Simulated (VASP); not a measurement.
# FeSb (P6/mmm) in VASP: notebook

FeSb is run at these levels: PBE; tasks: single point, relaxation of cell and atoms.

Program: VASP 6.6.1. These are calculated values, not measurements. Logs are shortened: lines on timing, memory, paths and dates and some standing lists are left out, and cuts for length are marked.

## (1) The cell of the first run

The structure is hexagonal, space group P6/mmm (No. 191). Conventional cell: a = 3.097 Å, b = 3.097 Å, c = 5.238 Å, α = 90.00°, β = 90.00°, γ = 120.00°. Fe (site symmetry 6/mmm) has 2 Sb at 2.62 Å and 6 Fe at 3.10 Å within 3.5 Å. Sb (site symmetry 6/mmm) has 2 Fe at 2.62 Å and 6 Sb at 3.10 Å within 3.5 Å.

The cell was generated, and may not be a known phase.

## (2) Single point, PBE, collinear spin, ferromagnetic start

Contents of INCAR:

```
SYSTEM = FeSb
  PREC = Accurate
  ENCUT = 520
  EDIFF = 1E-6
  ISMEAR = 0
  SIGMA = 0.1
  LREAL = .False.
  LASPH = .True.
  NELM = 150
  ALGO = Normal
  ISIF = 2
  LWAVE = .False.
  LCHARG = .False.
  ISPIN = 2
  MAGMOM = 3.25 0
  LORBIT = 11
  LMAXMIX = 4
  GGA = PE
  NBANDS = 18
```

Contents of KPOINTS:

```
regular mesh
0
Gamma
  21 21 12
  0 0 0
```

Contents of POSCAR:

```
FeSb
1.0
    3.0973500233      0.0000000000      0.0000000000
   -1.5486750116      2.6823838046      0.0000000000
    0.0000000000      0.0000000000      5.2382372028
Fe Sb
1 1
Direct
    0.0000000000      0.0000000000      0.0000000000
    0.0000000000      0.0000000000      0.5000000000
```

Potentials or basis: VASP PAW PBE potentials, release 64 (Fe, Sb).

On the command line:

```sh
> cat potpaw_PBE.64/Fe/POTCAR potpaw_PBE.64/Sb/POTCAR > POTCAR
> mpirun -np 1 vasp_std > vasp.out
```

OUTCAR:

```text
SYSTEM = FeSb
   PREC = Accurate
   ENCUT = 520
   EDIFF = 1E-6
   ISMEAR = 0
   LREAL = .False.
   LASPH = .True.
   NELM = 150
   ISIF = 2
   ISPIN = 2
   LORBIT = 11
   GGA = PE

 ion  position               nearest neighbor table
   1  0.000  0.000  0.000-   2 2.62   2 2.62
   2  0.000  0.000  0.500-   1 2.62   1 2.62

  LATTYP: Found a hexagonal cell.
 ALAT       =     3.0973500233
 C/A-ratio  =     1.6911996266

  Lattice vectors:

 A1 = (   3.0973500233,   0.0000000000,   0.0000000000)
 A2 = (  -1.5486750116,   2.6823838046,   0.0000000000)
 A3 = (   0.0000000000,   0.0000000000,   5.2382372028)

Analysis of symmetry for initial positions (statically):
=====================================================================
 Subroutine PRICEL returns:
 Original cell was already a primitive cell.

 Routine SETGRP: Setting up the symmetry group for a
 hexagonal supercell.

 Subroutine GETGRP returns: Found 24 space group operations
 (whereof 24 operations were pure point group operations)
 out of a pool of 24 trial point group operations.

The static configuration has the point symmetry D_6h.

Analysis of symmetry for dynamics (positions and initial velocities):
=====================================================================
 Subroutine PRICEL returns:
 Original cell was already a primitive cell.

 Routine SETGRP: Setting up the symmetry group for a
 hexagonal supercell.

 Subroutine GETGRP returns: Found 24 space group operations
 (whereof 24 operations were pure point group operations)
 out of a pool of 24 trial point group operations.

The dynamic configuration has the point symmetry D_6h.

Analysis of structural, dynamic, and magnetic symmetry:
=====================================================================
 Subroutine PRICEL returns:
 Original cell was already a primitive cell.

 Routine SETGRP: Setting up the symmetry group for a
 hexagonal supercell.

 Subroutine GETGRP returns: Found 24 space group operations
 (whereof 24 operations were pure point group operations)
 out of a pool of 24 trial point group operations.

The overall configuration has the point symmetry D_6h.

 Subroutine INISYM returns: Found 24 space group operations
 (whereof 24 operations are pure point group operations),
 and found     1 'primitive' translations

----------------------------------------------------------------------------------------

                                     Primitive cell

  volume of cell :      43.5207

  direct lattice vectors                    reciprocal lattice vectors
     3.097350023  0.000000000  0.000000000     0.322856633  0.186401364  0.000000000
    -1.548675012  2.682383805  0.000000000     0.000000000  0.372802728  0.000000000
     0.000000000  0.000000000  5.238237203     0.000000000  0.000000000  0.190903917

  length of vectors
     3.097350023  3.097350023  5.238237203     0.372802728  0.372802728  0.190903917

  position of ions in fractional coordinates (direct lattice)
     0.000000000  0.000000000  0.000000000
     0.000000000  0.000000000  0.500000000

  ion indices of the primitive-cell ions
   primitive index   ion index
                 1           1
                 2           2

----------------------------------------------------------------------------------------

 KPOINTS: regular mesh

Automatic generation of k-mesh.
 Grid dimensions read from file:
 generate k-points for:   21   21   12

 Generating k-lattice:

  Cartesian coordinates                     Fractional coordinates (reciprocal lattice)
     0.015374125  0.008876255  0.000000000     0.047619048  0.000000000  0.000000000
     0.000000000  0.017752511  0.000000000     0.000000000  0.047619048  0.000000000
     0.000000000  0.000000000  0.015908660     0.000000000  0.000000000  0.083333333

  Length of vectors
     0.017752511  0.017752511  0.015908660

  Shift w.r.t. Gamma in fractional coordinates (k-lattice)
     0.000000000  0.000000000  0.000000000

 Subroutine IBZKPT returns following result:
 ===========================================

 Found    336 irreducible k-points:

 Following reciprocal coordinates:
            Coordinates               Weight
  0.000000  0.000000  0.000000      1.000000
  0.047619  0.000000  0.000000      6.000000
  0.095238  0.000000  0.000000      6.000000
  0.142857  0.000000  0.000000      6.000000
  0.190476  0.000000  0.000000      6.000000
  0.238095  0.000000  0.000000      6.000000
[... 16 lines left out ...]
  0.142857  0.095238  0.000000     12.000000
  0.190476  0.095238  0.000000     12.000000
 [... further k-points ...]
   k-points           NKPTS =    336   k-points in BZ     NKDIM =    336   number of bands    NBANDS=     18
   number of dos      NEDOS =    301   number of ions     NIONS =      2
   total plane-waves  NPLWV =  23040
   dimension x,y,z NGX =    24 NGY =   24 NGZ =   40
   dimension x,y,z NGXF=    48 NGYF=   48 NGZF=   80
   ions per type =               1   1
   NGX,Y,Z   is equivalent  to a cutoff of  12.88, 12.88, 12.69 a.u.
   NGXF,Y,Z  is equivalent  to a cutoff of  25.76, 25.76, 25.39 a.u.
 SYSTEM =  FeSb
   PREC   = accura    normal or accurate (medium, high low for compatibility)
   ISTART =      0    job   : 0-new  1-cont  2-samecut
   ICHARG =      2    charge: 1-file 2-atom 10-const
   ISPIN  =      2    spin polarized calculation?
   LNONCOLLINEAR =      F non collinear calculations
   LSORBIT =      F    spin-orbit coupling
   LASPH  =      T    aspherical Exc in radial PAW
   ENCUT  =  520.0 eV  38.22 Ry    6.18 a.u.   5.76  5.76  9.74*2*pi/ulx,y,z
   NELM   =    150;   NELMIN=  2; NELMDL= -5     # of ELM steps
   EDIFF  = 0.1E-05   stopping-criterion for ELM
   LREAL  =      F    real-space projection
   EDIFFG = 0.1E-04   stopping-criterion for IOM
   NSW    =      0    number of steps for IOM
   IBRION =     -1    ionic relax: 0-MD 1-quasi-New 2-CG
   NFREE  =      0    steps in history (QN), initial steepest desc. (CG)
   ISIF   =      2    stress and relaxation
   ISYM   =      2    0-nonsym 1-usesym 2-fastsym
   POTIM  = 0.5000    time-step for ionic-motion
   TEBEG  =    0.0;   TEEND  =   0.0 temperature during run
   PSTRESS=    0.0 pullay stress
   NELECT =      13.0000    total number of electrons
   NUPDOWN=      -1.0000    fix difference up-down
   EMIN   =  10.00;   EMAX   =-10.00  energy-range for DOS
   EFERMI =   0.00;   METHOD = LEGACY
   ISMEAR =     0;   SIGMA  =   0.10  broadening in eV -4-tet -1-fermi 0-gaus
   EFERMI_NEDOS =   21; number of points for ismear=-14 and -15
   IALGO  =     38    algorithm
   IMIX   =      4    mixing-type and parameters
     AMIX     =   0.40;   BMIX     =  1.00
     AMIX_MAG =   1.60;   BMIX_MAG =  1.00
  volume/ion in A,a.u.               =      21.76       146.85
  Fermi-wavevector in a.u.,A,eV,Ry     =   1.094352  2.068026 16.294432  1.197607
  Thomas-Fermi vector in A             =   2.230655
   LORBIT       =     11    0 simple, 1 ext, 2 COOP (PROOUT), +10 PAW based schemes
   GGA     = PE    functional components
   LHFCALC =     F    Hartree Fock is set to
   AEXX    =    0.0000 exact exchange contribution
   IVDW    =     0    specifies the selected vdW correction
   LEPSILON=     F    determine dielectric tensor
   LRPA    =     F    only Hartree local field effects (RPA)
 spin polarized calculation
 Gauss-broadening in eV      SIGMA  =   0.10
  energy-cutoff  :      520.00
  volume of cell :       43.52
 maximum number of plane-waves:      1190
 NGX is ok and might be reduce to    24
   NGX = 11   NGY = 11   NGZ = 19

 number of electron      13.0000003 magnetization       3.0221583

 Free energy of the ion-electron system (eV)
  ---------------------------------------------------
  ext. energy  EPLUGINS =         0.00000000
  ---------------------------------------------------
  free energy    TOTEN  =       -10.62486478 eV

  energy without entropy =      -10.61283372  energy(sigma->0) =      -10.61884925

 E-fermi :   6.5224     XC(G=0): -10.4814

 val. band max:        6.5221600619   @ k =   0.3810   0.1905   0.3333
 cond. band min:       6.5228965550   @ k =   0.2381   0.0000   0.2500
 fundamental gap:      0.0007364931
 Fermi energy:         6.5223722906

 spin component 1

 k-point     1 :       0.0000    0.0000    0.0000
  band No.  band energies     occupation
      1      -6.1837      1.00000
      2       2.0759      1.00000
      3       2.6063      1.00000
      4       3.9567      1.00000
      5       3.9567      1.00000
      6       4.0428      1.00000
[... 10 lines left out ...]
     17      22.4173      0.00000
     18      22.4173      0.00000
[... 463 lines left out ...]
 k-point    24 :       0.1905    0.0952    0.0000
  band No.  band energies     occupation
      1      -4.8531      1.00000
      2       2.8135      1.00000
      3       3.3538      1.00000
      4       3.7678      1.00000
      5       3.9517      1.00000
      6       4.2900      1.00000
[... 10 lines left out ...]
     17      19.9125      0.00000
     18      21.8652      0.00000

 [... further k-points ...]

 spin component 2

 k-point     1 :       0.0000    0.0000    0.0000
  band No.  band energies     occupation
      1      -6.1233      1.00000
      2       2.0957      1.00000
      3       3.3573      1.00000
      4       6.5982      0.14165
      5       6.6826      0.01172
      6       6.6826      0.01172
[... 10 lines left out ...]
     17      22.5801      0.00000
     18      22.5814      0.00000
[... 463 lines left out ...]
 k-point    24 :       0.1905    0.0952    0.0000
  band No.  band energies     occupation
      1      -4.7863      1.00000
      2       3.2339      1.00000
      3       4.5566      1.00000
      4       6.0207      1.00000
      5       6.4301      0.90413
      6       6.9893      0.00000
[... 10 lines left out ...]
     17      20.1633      0.00000
     18      22.0038      0.00000

 [... further k-points ...]
[... 5 lines left out ...]
  --------------------------------------------------------------------------------------
  -------------------------------------------------------------------------------------
  Total        0.0027578      0.0027578     -0.0636879      0.0000000     -0.0000000      0.0000000
  in kB        0.1015242      0.1015242     -2.3446143      0.0000000     -0.0000000      0.0000000
  external PRESSURE =      -0.7138553 kB  Pullay stress =       0.0000000 kB

 VOLUME and BASIS-vectors are now :
 -----------------------------------------------------------------------------
  energy-cutoff  :      520.00
  volume of cell :       43.52
      direct lattice vectors                 reciprocal lattice vectors
     3.097350023  0.000000000  0.000000000     0.322856633  0.186401364  0.000000000
    -1.548675012  2.682383805  0.000000000     0.000000000  0.372802728  0.000000000
     0.000000000  0.000000000  5.238237203     0.000000000  0.000000000  0.190903917

 POSITION                                       TOTAL-FORCE (eV/Angst)
 -----------------------------------------------------------------------------------
      0.00000      0.00000      0.00000         0.000000      0.000000      0.000000
      0.00000      0.00000      2.61912        -0.000000      0.000000      0.000000
 -----------------------------------------------------------------------------------
    total drift:                                0.000000      0.000000     -0.000000

  FREE ENERGIE OF THE ION-ELECTRON SYSTEM (eV)
  ---------------------------------------------------
  free  energy   TOTEN  =       -10.6248647806 eV

  energy  without entropy=      -10.6128337215  energy(sigma->0) =      -10.61884925

 total charge

# of ion       s       p       d       tot
------------------------------------------
    1        0.380   0.256   6.096   6.731
    2        1.203   1.194   0.058   2.454
--------------------------------------------------
tot          1.582   1.450   6.153   9.186

 magnetization (x)

# of ion       s       p       d       tot
------------------------------------------
    1        0.035  -0.003   2.959   2.991
    2       -0.001   0.012   0.001   0.012
--------------------------------------------------
tot          0.035   0.009   2.960   3.003
```

Run time: 6.6 min. Hardware: 1 thread of Intel Xeon Platinum 8375C at 2.90GHz (Ice Lake), shared host; peak memory 0.49 GiB.

Results:

| Quantity | Value |
| --- | --- |
| Free energy | -10.6249 eV |
| Pressure | -0.1 GPa |
| Band gap on the k mesh | zero (filled and empty bands overlap) |
| Net moment | 3.02 μB per cell |
| Site moments | Fe +2.99; Sb +0.01 μB |
| Valence electrons inside the program's atomic spheres | Fe 6.73; Sb 2.45 |

Caveat: spin-orbit coupling is left out, which moves the levels of the heavy elements; a cell with one magnetic atom can't hold antiferromagnetic order, which such compounds often take.

[end of part 1 of 3]

The gap in the log of VASP goes by the Fermi energy; the results here count the filled bands.